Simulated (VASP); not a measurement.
# Li5SbO5 (P1) in VASP: single point with PBEsol

Aim: the single point of Li5SbO5 with PBEsol.

Program: VASP 6.6.1. These are calculated values, not measurements. Logs are shortened: lines on timing, memory, paths and dates and some standing lists are left out, and cuts for length are marked.

### 1 The cell of the first run

The typed cell holds 11 atoms: a = 4.023 Å, b = 5.262 Å, c = 5.856 Å, α = 71.69°, β = 90.02°, γ = 111.97°.

### 2 Single point, PBEsol

POSCAR

```
Li5SbO5
1.0
    0.0175130000      4.0225450000      0.0068510000
    4.8714060000     -1.9899000000     -0.0416210000
    1.9395800000     -0.0011100000     -5.5249850000
Li O Sb
5 5 1
Direct
    0.2914380000      0.6214600000      0.8577450000
    0.6921850000      0.3765630000      0.1429560000
    0.0072270000      0.9621180000      0.5132650000
    0.2261080000      0.5572430000      0.3023860000
    0.7137650000      0.4469400000      0.6113430000
    0.1528000000      0.3170040000      0.1828930000
    0.7582200000      0.6487950000      0.8840220000
    0.1892040000      0.3678210000      0.6800320000
    0.7826780000      0.6363120000      0.3354320000
    0.5170790000      0.9787280000      0.9914200000
    0.9856360000      0.0414050000      0.0189920000
```

INCAR.step1

```
SYSTEM = Li5SbO5
PREC = Accurate
ENCUT = 520
EDIFF = 1E-6
ISMEAR = -1
SIGMA = 0.1
LREAL = .FALSE.
LASPH = .TRUE.
NELM = 80
ALGO = Normal
ISIF = 2
LWAVE = .FALSE.
LCHARG = .TRUE.
GGA = PS
NBANDS = 36
```

KPOINTS.step1

```
Automatic mesh
0
Gamma
  5 4 3
  0.5 0 0.5
```

INCAR.step2

```
SYSTEM = Li5SbO5
PREC = Accurate
ENCUT = 520
EDIFF = 1E-6
ISMEAR = -5
SIGMA = 0.1
LREAL = .FALSE.
LASPH = .TRUE.
NELM = 80
ALGO = Normal
ISIF = 2
LWAVE = .FALSE.
LCHARG = .FALSE.
GGA = PS
LORBIT = 11
NBANDS = 36
NEDOS = 1001
ICHARG = 11
```

KPOINTS.step2

```
Automatic mesh
0
G
  8 6 5
  0 0 0
```

Potentials or basis: VASP PAW PBE potentials, release 64 (Li_sv, O, Sb).

On the command line:

```bash
cat potpaw_PBE.64/Li_sv/POTCAR potpaw_PBE.64/O/POTCAR potpaw_PBE.64/Sb/POTCAR > POTCAR
cp INCAR.step1 INCAR
cp KPOINTS.step1 KPOINTS
mpirun -np 1 vasp_std > vasp.out
cp INCAR.step2 INCAR
cp KPOINTS.step2 KPOINTS
mpirun -np 1 vasp_std > vasp.out
```

OUTCAR:

```text
SYSTEM = Li5SbO5
   PREC = Accurate
   ENCUT = 520
   EDIFF = 1E-6
   ISMEAR = -5
   LREAL = .FALSE.
   LASPH = .TRUE.
   NELM = 80
   ISIF = 2
   GGA = PS
   LORBIT = 11
   ICHARG = 11

 ion  position               nearest neighbor table
   1  0.291  0.621  0.858-   7 1.84   8 1.87   6 1.98  10 2.15   7 2.21   4 2.52   2 2.57  11 2.67

   2  0.692  0.377  0.143-   7 1.67   9 1.97   6 1.99   6 2.08   4 2.33   1 2.57  11 2.72  11 2.96
                            11 3.08
   3  0.007  0.962  0.513-   6 2.12   9 2.19   7 2.23   5 2.39  11 2.80  11 3.12
   4  0.226  0.557  0.302-   6 1.57   9 2.00   8 2.10   9 2.14  10 2.26   2 2.33   5 2.51   1 2.52
                            11 3.06  11 3.18
   5  0.714  0.447  0.611-   9 1.57   8 2.01   8 2.12   7 2.15   3 2.39   4 2.51  11 3.16
   6  0.153  0.317  0.183-   4 1.57  11 1.90   1 1.98   2 1.99   2 2.08   3 2.12
   7  0.758  0.649  0.884-   2 1.67   1 1.84   5 2.15   1 2.21   3 2.23  11 2.31
   8  0.189  0.368  0.680-   1 1.87   5 2.01  11 2.09   4 2.10   5 2.12
   9  0.783  0.636  0.335-   5 1.57   2 1.97   4 2.00   4 2.14   3 2.19  11 2.20
  10  0.517  0.979  0.991-  11 1.80   1 2.15   4 2.26  11 2.29
  11  0.986  0.041  0.019-  10 1.80   6 1.90   8 2.09   9 2.20  10 2.29   7 2.31   1 2.67   2 2.72
                             3 2.80   2 2.96   4 3.06   2 3.08   3 3.12   5 3.16   4 3.18

  LATTYP: Found a triclinic cell.
 ALAT       =     6.5557013876
 B/A-ratio  =     0.8931991693
 C/A-ratio  =     0.6136016147
 COS(alpha) =     0.0003544481
 COS(beta)  =     0.3136085135
 COS(gamma) =     0.6412325627

  Lattice vectors:

 A1 = (  -2.9493390000,  -2.0337550000,  -5.4902150000)
 A2 = (   1.9395800000,  -0.0011100000,  -5.5249850000)
 A3 = (  -0.0175130000,  -4.0225450000,  -0.0068510000)

Analysis of symmetry for initial positions (statically):
=====================================================================
 Subroutine PRICEL returns:
 Original cell was already a primitive cell.

 Routine SETGRP: Setting up the symmetry group for a
 triclinic supercell.

 Subroutine GETGRP returns: Found  1 space group operations
 (whereof  1 operations were pure point group operations)
 out of a pool of  2 trial point group operations.

The static configuration has the point symmetry C_1 .

Analysis of symmetry for dynamics (positions and initial velocities):
=====================================================================
 Subroutine PRICEL returns:
 Original cell was already a primitive cell.

 Routine SETGRP: Setting up the symmetry group for a
 triclinic supercell.

 Subroutine GETGRP returns: Found  1 space group operations
 (whereof  1 operations were pure point group operations)
 out of a pool of  2 trial point group operations.

The dynamic configuration has the point symmetry C_1 .

 Subroutine INISYM returns: Found  1 space group operations
 (whereof  1 operations are pure point group operations),
 and found     1 'primitive' translations

----------------------------------------------------------------------------------------

                                     Primitive cell

  volume of cell :     108.1588

  direct lattice vectors                    reciprocal lattice vectors
     0.017513000  4.022545000  0.006851000     0.101647977  0.248095598  0.035634304
     4.871406000 -1.989900000 -0.041621000     0.205480246 -0.001017459  0.072135310
     1.939580000 -0.001110000 -5.524985000    -0.001421887  0.000315304 -0.181495192

  length of vectors
     4.022588957  5.262321801  5.855547033     0.270469113  0.217776651  0.181501035

  position of ions in fractional coordinates (direct lattice)
     0.291438000  0.621460000  0.857745000
     0.692185000  0.376563000  0.142956000
     0.007227000  0.962118000  0.513265000
     0.226108000  0.557243000  0.302386000
     0.713765000  0.446940000  0.611343000
     0.152800000  0.317004000  0.182893000
     0.758220000  0.648795000  0.884022000
     0.189204000  0.367821000  0.680032000
     0.782678000  0.636312000  0.335432000
     0.517079000  0.978728000  0.991420000
     0.985636000  0.041405000  0.018992000

  ion indices of the primitive-cell ions
   primitive index   ion index
                 1           1
                 2           2
                 3           3
                 4           4
                 5           5
                 6           6
                 7           7
                 8           8
                 9           9
                10          10
                11          11

----------------------------------------------------------------------------------------

 KPOINTS: Automatic mesh

Automatic generation of k-mesh.
 Grid dimensions read from file:
 generate k-points for:    8    6    5

 Generating k-lattice:

  Cartesian coordinates                     Fractional coordinates (reciprocal lattice)
     0.012705997  0.031011950  0.004454288     0.125000000 -0.000000000  0.000000000
     0.034246708 -0.000169576  0.012022552     0.000000000  0.166666667  0.000000000
    -0.000284377  0.000063061 -0.036299038     0.000000000 -0.000000000  0.200000000

  Length of vectors
     0.033808639  0.036296108  0.036300207

  Shift w.r.t. Gamma in fractional coordinates (k-lattice)
     0.000000000  0.000000000  0.000000000

 TETIRR: Found    720 inequivalent tetrahedra from     1440

 Subroutine IBZKPT returns following result:
 ===========================================

 Found    122 irreducible k-points:

 Following reciprocal coordinates:
            Coordinates               Weight
  0.000000  0.000000  0.000000      1.000000
  0.125000  0.000000  0.000000      2.000000
  0.250000  0.000000  0.000000      2.000000
  0.375000  0.000000  0.000000      2.000000
  0.500000  0.000000  0.000000      1.000000
  0.000000  0.166667  0.000000      2.000000
[... 16 lines left out ...]
  0.125000  0.500000  0.000000      2.000000
  0.250000  0.500000  0.000000      2.000000
 [... further k-points ...]
   k-points           NKPTS =    122   k-points in BZ     NKDIM =    122   number of bands    NBANDS=     36
   number of dos      NEDOS =   1001   number of ions     NIONS =     11
   total plane-waves  NPLWV =  57600
   dimension x,y,z NGX =    30 NGY =   40 NGZ =   48
   dimension x,y,z NGXF=    60 NGYF=   80 NGZF=   96
   ions per type =               5   5   1
   NGX,Y,Z   is equivalent  to a cutoff of  12.40, 12.64, 13.63 a.u.
   NGXF,Y,Z  is equivalent  to a cutoff of  24.80, 25.27, 27.26 a.u.
 SYSTEM =  Li5SbO5
   PREC   = accura    normal or accurate (medium, high low for compatibility)
   ISTART =      0    job   : 0-new  1-cont  2-samecut
   ICHARG =     11    charge: 1-file 2-atom 10-const
   ISPIN  =      1    spin polarized calculation?
   LNONCOLLINEAR =      F non collinear calculations
   LSORBIT =      F    spin-orbit coupling
   LASPH  =      T    aspherical Exc in radial PAW
   ENCUT  =  520.0 eV  38.22 Ry    6.18 a.u.   7.48  9.78 10.89*2*pi/ulx,y,z
   NELM   =     80;   NELMIN=  2; NELMDL=  0     # of ELM steps
   EDIFF  = 0.1E-05   stopping-criterion for ELM
   LREAL  =      F    real-space projection
   EDIFFG = 0.1E-04   stopping-criterion for IOM
   NSW    =      0    number of steps for IOM
   IBRION =     -1    ionic relax: 0-MD 1-quasi-New 2-CG
   NFREE  =      0    steps in history (QN), initial steepest desc. (CG)
   ISIF   =      2    stress and relaxation
   ISYM   =      2    0-nonsym 1-usesym 2-fastsym
   POTIM  = 0.5000    time-step for ionic-motion
   TEBEG  =    0.0;   TEEND  =   0.0 temperature during run
   PSTRESS=    0.0 pullay stress
   NELECT =      50.0000    total number of electrons
   NUPDOWN=      -1.0000    fix difference up-down
   EMIN   =  10.00;   EMAX   =-10.00  energy-range for DOS
   EFERMI =   0.00;   METHOD = LEGACY
   ISMEAR =    -5;   SIGMA  =   0.10  broadening in eV -4-tet -1-fermi 0-gaus
   EFERMI_NEDOS =   21; number of points for ismear=-14 and -15
   IALGO  =     38    algorithm
   IMIX   =      4    mixing-type and parameters
     AMIX     =   0.40;   BMIX     =  1.00
     AMIX_MAG =   1.60;   BMIX_MAG =  1.00
  volume/ion in A,a.u.               =       9.83        66.35
  Fermi-wavevector in a.u.,A,eV,Ry     =   1.265836  2.392084 21.801183  1.602342
  Thomas-Fermi vector in A             =   2.399069
   LORBIT       =     11    0 simple, 1 ext, 2 COOP (PROOUT), +10 PAW based schemes
   GGA     = PS    functional components
   LHFCALC =     F    Hartree Fock is set to
   AEXX    =    0.0000 exact exchange contribution
   IVDW    =     0    specifies the selected vdW correction
   LEPSILON=     F    determine dielectric tensor
   LRPA    =     F    only Hartree local field effects (RPA)
 non-spin polarized calculation
 Fermi weights with tetrahedron method with Bloechl corrections
  energy-cutoff  :      520.00
  volume of cell :      108.16
 maximum number of plane-waves:      2934
 NGX is ok and might be reduce to    30

 number of electron      49.9999998 magnetization

 Free energy of the ion-electron system (eV)
  ---------------------------------------------------
  ext. energy  EPLUGINS =         0.00000000
  ---------------------------------------------------
  free energy    TOTEN  =       -57.51674496 eV

  energy without entropy =      -57.51674496  energy(sigma->0) =      -57.51674496

 E-fermi :   3.3013     XC(G=0): -10.0382

 val. band max:        3.2681040071   @ k =   0.0000   0.5000   0.0000
 cond. band min:       4.7406208852   @ k =   0.0000   0.0000   0.0000
 fundamental gap:      1.4725168781
 Fermi energy:         3.3013440515

 k-point     1 :       0.0000    0.0000    0.0000
  band No.  band energies     occupation
      1     -40.9840      2.00000
      2     -39.2153      2.00000
      3     -39.0757      2.00000
      4     -38.8636      2.00000
      5     -38.6495      2.00000
      6     -15.8153      2.00000
[... 28 lines left out ...]
     35      14.0112      0.00000
     36      14.4995      0.00000

 k-point     2 :       0.1250    0.0000    0.0000
  band No.  band energies     occupation
      1     -40.9840      2.00000
      2     -39.2134      2.00000
      3     -39.0770      2.00000
      4     -38.8636      2.00000
      5     -38.6497      2.00000
      6     -15.7634      2.00000
[... 28 lines left out ...]
     35      14.2223      0.00000
     36      14.6866      0.00000
[... 817 lines left out ...]
     35      14.2535      0.00000
     36      14.9182      0.00000

 k-point    24 :       0.2500    0.5000    0.0000
  band No.  band energies     occupation
      1     -40.9838      2.00000
      2     -39.2086      2.00000
      3     -39.0803      2.00000
      4     -38.8635      2.00000
      5     -38.6500      2.00000
      6     -15.5785      2.00000
[... 28 lines left out ...]
     35      14.0566      0.00000
     36      14.9435      0.00000

 [... further k-points ...]

------------------------ aborting loop because EDIFF is reached ----------------------------------------

  FORCE on cell =-STRESS in cart. coord.  units (eV):
  Direction    XX          YY          ZZ          XY          YZ          ZX
  --------------------------------------------------------------------------------------
  -------------------------------------------------------------------------------------
  Total        0.0562901      8.3245216      5.2722987     -0.5241920     -1.3538422     -4.2108535
  in kB        0.8338357    123.3127774     78.0995980     -7.7649587    -20.0547308    -62.3762010
  external PRESSURE =      67.4154037 kB  Pullay stress =       0.0000000 kB

 VOLUME and BASIS-vectors are now :
 -----------------------------------------------------------------------------
  energy-cutoff  :      520.00
  volume of cell :      108.16
      direct lattice vectors                 reciprocal lattice vectors
     0.017513000  4.022545000  0.006851000     0.101647977  0.248095598  0.035634304
     4.871406000 -1.989900000 -0.041621000     0.205480246 -0.001017459  0.072135310
     1.939580000 -0.001110000 -5.524985000    -0.001421887  0.000315304 -0.181495192

 POSITION                                       TOTAL-FORCE (eV/Angst)
 -----------------------------------------------------------------------------------
      4.69615     -0.06527     -4.76290         0.730349     -0.069047     -0.041244
      2.12379      2.03486     -0.80076         0.073280     -0.567303     -1.070489
      5.68251     -1.88602     -2.87578         0.121156     -0.380816     -0.598364
      3.30502     -0.19966     -1.69232         2.971087      0.367879     -1.721866
      3.37548      1.98111     -3.39137        -0.636350     -0.098135     -3.398452
      1.90167     -0.01636     -1.02263        -3.398559     -0.063713     -0.185020
      4.88845      1.75796     -4.90602         2.829814      2.146525      2.956587
      3.11410      0.02840     -3.77118        -1.965918     -0.558402     -1.285983
      3.76404      1.88179     -1.87438         3.394603      0.760914      3.426669
      6.69978      0.13130     -5.51477         0.278020     -6.328872     -0.304605
      0.25580      3.88235     -0.09990        -4.397482      4.790971      2.222767
 -----------------------------------------------------------------------------------
    total drift:                               -0.000257      0.000189      0.000875

  FREE ENERGIE OF THE ION-ELECTRON SYSTEM (eV)
  ---------------------------------------------------
  free  energy   TOTEN  =       -57.5167449585 eV

  energy  without entropy=      -57.5167449585  energy(sigma->0) =      -57.51674496

 total charge

# of ion       s       p       d       tot
------------------------------------------
    1        2.034   0.091   0.000   2.126
    2        2.042   0.113   0.000   2.155
    3        2.014   0.048   0.000   2.063
    4        2.044   0.112   0.000   2.156
    5        2.045   0.120   0.000   2.166
    6        1.573   3.530   0.000   5.103
    7        1.562   3.425   0.000   4.987
    8        1.561   3.406   0.000   4.967
    9        1.563   3.455   0.000   5.018
   10        1.574   3.491   0.000   5.065
   11        0.982   1.072   0.258   2.311
--------------------------------------------------
tot         18.994  18.864   0.258  38.116
```

It took 14 min on 1 thread of Intel Xeon Platinum 8375C at 2.90GHz (Ice Lake), shared host; peak memory 0.47 GiB.

Results:

* Valence electrons inside the program's atomic spheres: Li 2.13, 2.15, 2.06, 2.16, 2.17; O 5.10, 4.99, 4.97, 5.02, 5.07; Sb 2.31

Caveat: the cutoff is under 1.25 times the usual one of these potentials, so pressure, stress and relaxed cells hold a basis-set (Pulay) error; the PAW data sets were made with another functional, which shifts forces and pressure a little; spin-orbit coupling is left out, which moves the levels of the heavy elements.
